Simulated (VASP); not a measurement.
## Band-edge properties of WS2

Aim: the gap of WS2, the masses at its band edges and their response to strain. The cell is generated by rule, not measured, and may not be a known phase.

Program: VASP 6.6.1. Level of theory: PBEsol, no spin polarisation; plane waves and PAW (W, S), in the first sound run; inputs show where later runs differ. Results are calculated unless marked as measured.

The structure was built from a prototype and need not be the compound's stable phase.

## (1) The structure

It takes space group Fm-3m (No. 225, cubic). Conventional cell: a = 6.004 Å, b = 6.004 Å, c = 6.004 Å, α = 90.00°, β = 90.00°, γ = 90.00°. Nearest to W lie 8 S at 2.60 Å. Nearest to S lie 4 W at 2.60 Å. Farther neighbours and most contacts between anions are not listed.

Structure file:

```cif
data_structure
_symmetry_space_group_name_H-M 'P 1'
_symmetry_Int_Tables_number 1
_cell_length_a 4.2458
_cell_length_b 4.2458
_cell_length_c 4.2458
_cell_angle_alpha 60.000
_cell_angle_beta 60.000
_cell_angle_gamma 60.000
_cell_volume 54.12
loop_
_atom_site_label
_atom_site_type_symbol
_atom_site_fract_x
_atom_site_fract_y
_atom_site_fract_z
_atom_site_occupancy
W1 W 0.00000 0.00000 0.00000 1
S2 S 0.25000 0.25000 0.25000 1
S3 S 0.75000 0.75000 0.75000 1
```

## (2) Relaxation of the atoms

The cell is kept as given; the atoms are relaxed first, so that no residual force shifts the band edges.

Input file INCAR:

```
SYSTEM = WS2
PREC = Accurate
ENCUT = 400
EDIFF = 1E-06
NELM = 100
ISMEAR = 0
SIGMA = 0.02
LREAL = .FALSE.
ALGO = Normal
GGA = PS
NBANDS = 15
LASPH = .TRUE.
LORBIT = 11
LWAVE = .FALSE.
LCHARG = .FALSE.
KPAR = 4
IBRION = 2
NSW = 40
ISIF = 2
EDIFFG = -0.005
```

Input file POSCAR:

```
WS2
1.0
    0.0000000000      3.0022200000      3.0022200000
    3.0022200000      0.0000000000      3.0022200000
    3.0022200000      3.0022200000      0.0000000000
W S
1 2
Direct
    0.0000000000      0.0000000000      0.0000000000
    0.2500000000      0.2500000000      0.2500000000
    0.7500000000      0.7500000000      0.7500000000
```

Input file KPOINTS:

```
Automatic mesh
0
Gamma
8 8 8
0 0 0
```

The projector-augmented-wave data sets are W and S (PBE family, release 64).

Launch:

```bash
$ mpirun -np 4 vasp_std
```

The program printed:

```text
[banner, memory and clock lines left out]
running    4 mpi-ranks, on    1 nodes
 distrk:  each k-point on    1 cores,    4 groups
 distr:  one band on    1 cores,    1 groups

 POSCAR found type information on POSCAR W S
 POSCAR found :  2 types and       3 ions
|                                                                             |
|               ----> ADVICE to this user running VASP <----                  |
|                                                                             |
|     You enforced a specific xc type in the INCAR file but a different       |
|     [... a line on the potential file left out ...]
|     I HOPE YOU KNOW WHAT YOU ARE DOING!                                     |
|                                                                             |

 LDA part: xc-table for (Slater+PW92), standard interpolation
 POSCAR, INCAR and KPOINTS ok, starting setup
 FFT: planning ... GRIDC
 FFT: planning ... GRID_SOFT
 FFT: planning ... GRID
 WAVECAR not read
 entering main loop
       N       E                     dE             d eps       ncg     rms          rms(c)
DAV:   1     0.559041177180E+02    0.55904E+02   -0.68646E+03   926   0.839E+02
DAV:   2    -0.203124644487E+02   -0.76217E+02   -0.71573E+02  1174   0.197E+02
DAV:   3    -0.243239048803E+02   -0.40114E+01   -0.39076E+01  1172   0.435E+01
DAV:   4    -0.243747428123E+02   -0.50838E-01   -0.50807E-01  1097   0.563E+00
DAV:   5    -0.243758829271E+02   -0.11401E-02   -0.11399E-02  1228   0.765E-01    0.195E+01
DAV:   6    -0.229925659567E+02    0.13833E+01   -0.61078E+00  1270   0.152E+01    0.806E+00
DAV:   7    -0.227016760358E+02    0.29089E+00   -0.11741E+00  1202   0.870E+00    0.715E+00
DAV:   8    -0.226297207973E+02    0.71955E-01   -0.33023E-01  1090   0.404E+00    0.135E+00
DAV:   9    -0.226053142828E+02    0.24407E-01   -0.40140E-02  1055   0.153E+00    0.303E-01
DAV:  10    -0.226052795318E+02    0.34751E-04   -0.14234E-03  1059   0.254E-01    0.299E-01
DAV:  11    -0.226052483377E+02    0.31194E-04   -0.15771E-03   996   0.211E-01    0.153E-01
DAV:  12    -0.226048110198E+02    0.43732E-03   -0.74194E-04  1229   0.198E-01    0.459E-02
DAV:  13    -0.226048198202E+02   -0.88005E-05   -0.68597E-05   968   0.531E-02    0.357E-02
DAV:  14    -0.226048054283E+02    0.14392E-04   -0.28605E-05  1168   0.380E-02    0.764E-03
DAV:  15    -0.226048058796E+02   -0.45129E-06   -0.24788E-06  1023   0.109E-02
   1 F= -.22604806E+02 E0= -.22603928E+02  d E =-.226048E+02
 curvature:   0.00 expect dE= 0.000E+00 dE for cont linesearch  0.000E+00
 trial: gam= 0.00000 g(F)=  0.922E-48 g(S)=  0.000E+00 ort = 0.000E+00 (trialstep = 0.100E+01)
 search vector abs. value=  0.100E-09
 reached required accuracy - stopping structural energy minimisation
```

It took 6.4 s on 4 MPI ranks of Intel Xeon Platinum 8375C at 2.90GHz (Ice Lake), shared host; peak memory 0.61 GiB; 23 s of CPU time.

The logs omit lines about the potential files and the build; timing stands in the text.

Parts of OUTCAR (step 2):

```text
ion  position               nearest neighbor table
   1  0.000  0.000  0.000-   3 2.60   3 2.60   3 2.60   2 2.60   3 2.60   2 2.60   2 2.60   2 2.60

  LATTYP: Found a face centered cubic cell.
 ALAT       =     6.0044400000

 Subroutine GETGRP returns: Found 48 space group operations
 (whereof 48 operations were pure point group operations)

The static configuration has the point symmetry O_h .

 Found     29 irreducible k-points:

   k-points           NKPTS =     29   k-points in BZ     NKDIM =     29   number of bands    NBANDS=     15

   dimension x,y,z NGX =    28 NGY =   28 NGZ =   28
   dimension x,y,z NGXF=    56 NGYF=   56 NGZF=   56

   ENCUT  =  400.0 eV  29.40 Ry    5.42 a.u.   6.92  6.92  6.92*2*pi/ulx,y,z

   NELECT =      18.0000    total number of electrons

 k-points in reciprocal lattice and weights: Automatic mesh
   0.00000000  0.00000000  0.00000000       0.002
   0.12500000  0.00000000  0.00000000       0.016
   0.25000000  0.00000000  0.00000000       0.016
   0.37500000  0.00000000  0.00000000       0.016
   0.50000000  0.00000000  0.00000000       0.008
   0.12500000  0.12500000  0.00000000       0.012
   0.25000000  0.12500000  0.00000000       0.047
   0.37500000  0.12500000  0.00000000       0.047
   0.50000000  0.12500000  0.00000000       0.047
[...]
-0.37500000  0.50000000  0.12500000       0.023
  -0.25000000  0.50000000  0.25000000       0.012

 average (electrostatic) potential at core
       1 -39.7887       2 -85.8946       3 -85.8946

 E-fermi :   6.1058

 k-point     1 :       0.0000    0.0000    0.0000
  band No.  band energies     occupation
    ...
      6       5.2549      2.00000
      7       5.2550      2.00000
      8       5.3972      2.00000
      9       5.3972      2.00000
     10       5.3972      2.00000
     11      10.5823      0.00000
     12      10.5823      0.00000
     13      10.5827      0.00000
     14      10.7828      0.00000
     15      10.8065      0.00000

 k-point     2 :       0.1250    0.0000    0.0000
  band No.  band energies     occupation
    ...
      4       0.3234      2.00000
      5       0.6748      2.00000
      6       4.4062      2.00000
      7       4.4062      2.00000
      8       4.7497      2.00000
      9       6.1438      0.00717
     10       6.1438      0.00716
     11       9.0389      0.00000
     12       9.9632      0.00000
     13       9.9632      0.00000
    ...

 k-point     3 :       0.2500    0.0000    0.0000
  band No.  band energies     occupation
    ...
      4       0.6100      2.00000
      5       1.6738      2.00000
      6       3.4527      2.00000
      7       3.6685      2.00000
      8       3.6685      2.00000
      9       6.3576      0.00000
     10       6.3576      0.00000
     11       7.9622      0.00000
     12       9.8052      0.00000
     13       9.8052      0.00000
    ...

  Total       -4.7404531     -4.7404531     -4.7404531     -0.0000000      0.0000000     -0.0000000
  in kB     -140.3372297   -140.3372297   -140.3372297     -0.0000000      0.0000000     -0.0000000
  external PRESSURE =    -140.3372297 kB  Pullay stress =       0.0000000 kB

  energy-cutoff  :      400.00
  volume of cell :       54.12
      direct lattice vectors                 reciprocal lattice vectors
     0.000000000  3.002220000  3.002220000    -0.166543425  0.166543425  0.166543425
     3.002220000  0.000000000  3.002220000     0.166543425 -0.166543425  0.166543425
     3.002220000  3.002220000  0.000000000     0.166543425  0.166543425 -0.166543425

 POSITION                                       TOTAL-FORCE (eV/Angst)
 -----------------------------------------------------------------------------------
      0.00000      0.00000      0.00000        -0.000000     -0.000000      0.000000
      1.50111      1.50111      1.50111         0.000000      0.000000      0.000000
      4.50333      4.50333      4.50333        -0.000000     -0.000000     -0.000000
 -----------------------------------------------------------------------------------
    total drift:                               -0.000000     -0.000000     -0.000000

  FREE ENERGIE OF THE ION-ELECTRON SYSTEM (eV)
  ---------------------------------------------------
  free  energy   TOTEN  =       -22.6048058796 eV

  energy  without entropy=      -22.6030492352  energy(sigma->0) =      -22.60392756

 reached required accuracy - stopping structural energy minimisation

 total charge
# of ion       s       p       d       tot
------------------------------------------
    1        0.518   0.482   3.940   4.940
    2        1.349   2.273   0.000   3.621
    3        1.349   2.273   0.000   3.621
--------------------------------------------------
tot          3.216   5.027   3.940  12.182

[... 3 further parts left out ...]
```

CONTCAR:

```
WS2
   1.00000000000000
     0.0000000000000000    3.0022199999999999    3.0022199999999999
     3.0022199999999999    0.0000000000000000    3.0022199999999999
     3.0022199999999999    3.0022199999999999    0.0000000000000000
  W               S
     1     2
Direct
     0.0000000000000000    0.0000000000000000    0.0000000000000000
     0.2500000000000000    0.2500000000000000    0.2500000000000000
     0.7500000000000000    0.7500000000000000    0.7500000000000000
```

This run has no spin polarisation, although W can carry a moment. The PAW data sets were made with PBE, which is usual practice but a small mismatch for other functionals. The data set W keeps the semicore shell frozen, which is cheaper and a little less accurate. The run keeps the 48 symmetry operations of its start, so it cannot find a distortion of lower symmetry.

The forces vanish from the start, and no atom moves.

Numbers from this step:

* SCF cycles: 15
* electrons: 18
* bands: 15
* irreducible k-points: 29
* symmetry operations: 48
* free energy (TOTEN): -22.60 eV
* energy at zero smearing: -22.60 eV
* Fermi energy: 6.106 eV
* pressure: -14.03 GPa
* metallic: yes

## (3) Bands on a dense mesh

A dense even mesh and a path are solved together, since either alone can miss a band edge.

INCAR, as its differences from that of step 2:

```diff
@@ -10,3 +10,3 @@
 GGA = PS
-NBANDS = 15
+NBANDS = 22
 LASPH = .TRUE.
@@ -16,5 +16,2 @@
 KPAR = 4
-IBRION = 2
-NSW = 40
 ISIF = 2
-EDIFFG = -0.005
```

POSCAR is that of step 2.

Input file KPOINTS:

```
Automatic mesh
0
Gamma
12 12 12
0 0 0
```

Input file KPOINTS_OPT:

```
Line mode
24
Line-mode
Reciprocal
  0.00000000   0.00000000   0.00000000 GAMMA
  0.50000000   0.00000000   0.50000000 X

  0.50000000   0.00000000   0.50000000 X
  0.50000000   0.25000000   0.75000000 W

  0.50000000   0.25000000   0.75000000 W
  0.37500000   0.37500000   0.75000000 K

  0.37500000   0.37500000   0.75000000 K
  0.00000000   0.00000000   0.00000000 GAMMA

  0.00000000   0.00000000   0.00000000 GAMMA
  0.50000000   0.50000000   0.50000000 L

  0.50000000   0.50000000   0.50000000 L
  0.62500000   0.25000000   0.62500000 U

  0.62500000   0.25000000   0.62500000 U
  0.50000000   0.25000000   0.75000000 W

  0.50000000   0.25000000   0.75000000 W
  0.50000000   0.50000000   0.50000000 L

  0.50000000   0.50000000   0.50000000 L
  0.37500000   0.37500000   0.75000000 K

  0.62500000   0.25000000   0.62500000 U
  0.50000000   0.00000000   0.50000000 X
```

Launch:

```bash
$ mpirun -np 4 vasp_std
```

The program printed:

```text
[banner, memory and clock lines left out]
running    4 mpi-ranks, on    1 nodes
 distrk:  each k-point on    1 cores,    4 groups
 distr:  one band on    1 cores,    1 groups

 POSCAR found type information on POSCAR W S
 POSCAR found :  2 types and       3 ions
 [... a notice as in an earlier step ...]

 LDA part: xc-table for (Slater+PW92), standard interpolation
 POSCAR, INCAR and KPOINTS ok, starting setup
 FFT: planning ... GRIDC
 FFT: planning ... GRID_SOFT
 FFT: planning ... GRID
 WAVECAR not read
 entering main loop
       N       E                     dE             d eps       ncg     rms          rms(c)
DAV:   1     0.530849371887E+02    0.53085E+02   -0.64062E+03  3192   0.575E+02
DAV:   2    -0.201929535794E+02   -0.73278E+02   -0.67915E+02  3978   0.147E+02
DAV:   3    -0.243328373850E+02   -0.41399E+01   -0.40720E+01  3928   0.323E+01
DAV:   4    -0.243693059061E+02   -0.36469E-01   -0.36447E-01  3788   0.357E+00
DAV:   5    -0.243697600064E+02   -0.45410E-03   -0.45408E-03  4100   0.395E-01    0.196E+01
DAV:   6    -0.229965640192E+02    0.13732E+01   -0.37891E+00  4416   0.104E+01    0.799E+00
DAV:   7    -0.226845816038E+02    0.31198E+00   -0.71543E-01  4164   0.572E+00    0.711E+00
DAV:   8    -0.226416706380E+02    0.42911E-01   -0.22310E-01  4194   0.259E+00    0.143E+00
DAV:   9    -0.226144806463E+02    0.27190E-01   -0.25151E-02  4120   0.106E+00    0.398E-01
DAV:  10    -0.226136467141E+02    0.83393E-03   -0.16460E-03  3834   0.178E-01    0.358E-01
DAV:  11    -0.226130654297E+02    0.58128E-03   -0.13722E-03  3448   0.167E-01    0.174E-01
DAV:  12    -0.226130686976E+02   -0.32679E-05   -0.49767E-04  4604   0.134E-01    0.123E-01
DAV:  13    -0.226130057887E+02    0.62909E-04   -0.77060E-05  3732   0.506E-02    0.106E-01
DAV:  14    -0.226128691561E+02    0.13663E-03   -0.10409E-04  4366   0.629E-02    0.245E-02
DAV:  15    -0.226128829133E+02   -0.13757E-04   -0.23688E-05  3824   0.230E-02    0.376E-02
DAV:  16    -0.226128700237E+02    0.12890E-04   -0.69905E-06  4272   0.174E-02    0.768E-03
DAV:  17    -0.226128699109E+02    0.11281E-06   -0.11919E-06  2342   0.532E-03
   1 F= -.22612870E+02 E0= -.22612153E+02  d E =-.143393E-02
 Start KPOINTS_OPT (optional k-point list driver)
k-point batch [1-72\240]
       N       E                     dE             ncg
DAV:   1     0.633045428319E+04   -0.26459E+05     3168
DAV:   2     0.113694441221E+04   -0.51935E+04     4086
DAV:   3     0.864136814081E+03   -0.27281E+03     3930
DAV:   4     0.861684785882E+03   -0.24520E+01     3814
DAV:   5     0.861654361976E+03   -0.30424E-01     4072
DAV:   6     0.861653866713E+03   -0.49526E-03     3878
DAV:   7     0.861653857306E+03   -0.94065E-05     3940
DAV:   8     0.861653857034E+03   -0.27156E-06     2632
[...]
k-point batch [217-240\240]
       N       E                     dE             ncg
DAV:   1     0.257150643869E+05   -0.11233E+05     1064
DAV:   2     0.240140042409E+05   -0.17011E+04     1288
DAV:   3     0.239264535669E+05   -0.87551E+02     1330
DAV:   4     0.239256580193E+05   -0.79555E+00     1254
DAV:   5     0.239256473272E+05   -0.10692E-01     1438
DAV:   6     0.239256471569E+05   -0.17025E-03     1244
DAV:   7     0.239256471537E+05   -0.32710E-05     1424
DAV:   8     0.239256471536E+05   -0.92870E-07      852
```

It took 39 s on 4 MPI ranks; peak memory 0.88 GiB.

Parts of OUTCAR (step 3):

```text
The static configuration has the point symmetry O_h .

 Found     72 irreducible k-points:

   k-points           NKPTS =     72   k-points in BZ     NKDIM =     72   number of bands    NBANDS=     22

   NELECT =      18.0000    total number of electrons

 E-fermi :   6.1450

 k-point     1 :       0.0000    0.0000    0.0000
  band No.  band energies     occupation
    ...
      6       5.2810      2.00000
      7       5.2810      2.00000
      8       5.3779      2.00000
      9       5.3779      2.00000
     10       5.3779      2.00000
     11      10.6021      0.00000
     12      10.6021      0.00000
     13      10.6021      0.00000
     14      10.7815      0.00000
     15      10.8066      0.00000
    ...

 k-point     2 :       0.0833    0.0000    0.0000
  band No.  band energies     occupation
    ...
      6       4.7023      2.00000
      7       4.7024      2.00000
      8       5.0715      2.00000
      9       5.9187      2.00000
     10       5.9187      2.00000
     11       9.5600      0.00000
     12      10.1696      0.00000
     13      10.1696      0.00000
     14      11.0314      0.00000
     15      11.3501      0.00000
    ...

  Total       -4.8530332     -4.8530332     -4.8530332     -0.0000000      0.0000000     -0.0000000
  in kB     -143.6700718   -143.6700718   -143.6700718     -0.0000000      0.0000000     -0.0000000
  external PRESSURE =    -143.6700718 kB  Pullay stress =       0.0000000 kB

 POSITION                                       TOTAL-FORCE (eV/Angst)
 -----------------------------------------------------------------------------------
      0.00000      0.00000      0.00000        -0.000000     -0.000000     -0.000000
      1.50111      1.50111      1.50111         0.000000      0.000000     -0.000000
      4.50333      4.50333      4.50333        -0.000000     -0.000000      0.000000
 -----------------------------------------------------------------------------------
    total drift:                               -0.000000     -0.000000     -0.000000

  FREE ENERGIE OF THE ION-ELECTRON SYSTEM (eV)
  ---------------------------------------------------
  free  energy   TOTEN  =       -22.6128699109 eV

  energy  without entropy=      -22.6114359858  energy(sigma->0) =      -22.61215295

 total charge
# of ion       s       p       d       tot
------------------------------------------
    1        0.515   0.480   3.953   4.948
    2        1.348   2.269   0.000   3.618
    3        1.348   2.269   0.000   3.618
--------------------------------------------------
tot          3.211   5.019   3.953  12.184

[... 6 parts as in an earlier step ...]

[... 6 further parts left out ...]
```

This step gave:

| Item | Value |
| --- | --- |
| SCF cycles | 17 |
| bands | 22 |
| irreducible k-points | 72 |
| free energy (TOTEN) | -22.61 eV |
| energy at zero smearing | -22.61 eV |
| Fermi energy | 6.145 eV |
| pressure | -14.37 GPa |

Electronic bands along the path, in eV, zero at the Fermi level; # counts the bands kept:

```
          point     #4     #5     #6     #7     #8    #9   #10   #11
              Γ  -0.86  -0.86  -0.77  -0.77  -0.77  4.46  4.46  4.46
0.48 of the way  -3.58  -1.26  -1.26  -0.42  -0.24  2.70  2.70  4.08
              X  -2.53  -2.53  -1.12   0.22   0.64  1.77  3.36  3.36
0.48 of the way  -2.85  -2.49  -0.61   0.28   0.48  1.80  2.74  3.58
              W  -3.79  -2.46  -0.14   0.31   0.46  2.03  2.03  3.82
0.48 of the way  -3.39  -2.41  -0.19   0.11   0.37  1.91  2.45  3.66
              K  -3.22  -2.37  -0.28  -0.05   0.33  1.88  2.91  3.31
0.52 of the way  -3.70  -3.35  -1.19  -0.50   0.70  2.15  2.73  3.97
              Γ  -0.86  -0.86  -0.77  -0.77  -0.77  4.46  4.46  4.46
0.48 of the way  -2.59  -2.43  -2.43   0.24   0.24  1.89  3.66  3.66
              L  -3.15  -3.08  -3.08  -0.36  -0.36  1.64  4.13  4.13
0.48 of the way  -3.31  -2.48  -1.93  -0.08   0.01  1.84  3.45  3.71
              U  -3.22  -2.37  -0.28  -0.05   0.33  1.88  2.91  3.31
0.48 of the way  -3.36  -2.41  -0.20   0.09   0.37  1.90  2.50  3.63
              W  -3.79  -2.46  -0.14   0.31   0.46  2.03  2.03  3.82
0.52 of the way  -3.45  -2.38  -1.64   0.00   0.05  1.90  3.29  3.63
              L  -3.15  -3.08  -3.08  -0.36  -0.36  1.64  4.13  4.13
0.52 of the way  -3.33  -2.44  -1.76  -0.06   0.06  1.88  3.36  3.65
              K  -3.22  -2.37  -0.28  -0.05   0.33  1.88  2.91  3.31
      jump to U  -3.22  -2.37  -0.28  -0.05   0.33  1.88  2.91  3.31
0.48 of the way  -2.73  -2.48  -0.78   0.25   0.49  1.79  3.13  3.32
              X  -2.53  -2.53  -1.12   0.22   0.64  1.77  3.36  3.36
```

Of the projections kept (W, S), the largest for each band there; the rest of the weight can lie on other orbitals:

```
point      #4      #5      #6      #7      #8      #9     #10     #11
    Γ  W 1.00  W 1.00  S 0.92  S 0.92  S 0.92  W 0.76  W 0.76  W 0.76
    X  W 0.63  W 0.63  W 0.99  W 1.00  S 1.00  W 0.87  W 0.51  W 0.51
    W  S 0.62  W 0.65  W 1.00  S 1.00  W 0.90  W 0.80  W 0.80  S 0.52
    K  W 0.58  W 0.55  W 0.94  S 0.91  W 0.97  W 0.85  W 0.56  W 0.62
    Γ  W 1.00  W 1.00  S 0.92  S 0.92  S 0.92  W 0.76  W 0.76  W 0.77
    L  S 0.93  S 0.84  S 0.83  W 1.00  W 1.00  W 0.85  W 0.72  W 0.72
```

At -14.4 GPa the cell is away from the equilibrium volume of this level: left free, it would shrink.

(Part 1 of 3 ends here.)

[Lines on the potential files, build, host, timing and source positions are cut from VASP's logs without a mark.]

[Logs are printed without paths, hosts, clocks, repeated set-up lines and the standing remarks that a program may print on its own settings, such as how far it seeks lower states.]

[Hosts, paths, dates, database ids (printed as entryN), source tags and the programs' standing remarks are cut or masked in the printed files.]

[In band tables of VASP the shares of atoms and orbitals are scaled to a sum of 1 inside the atoms' spheres.]
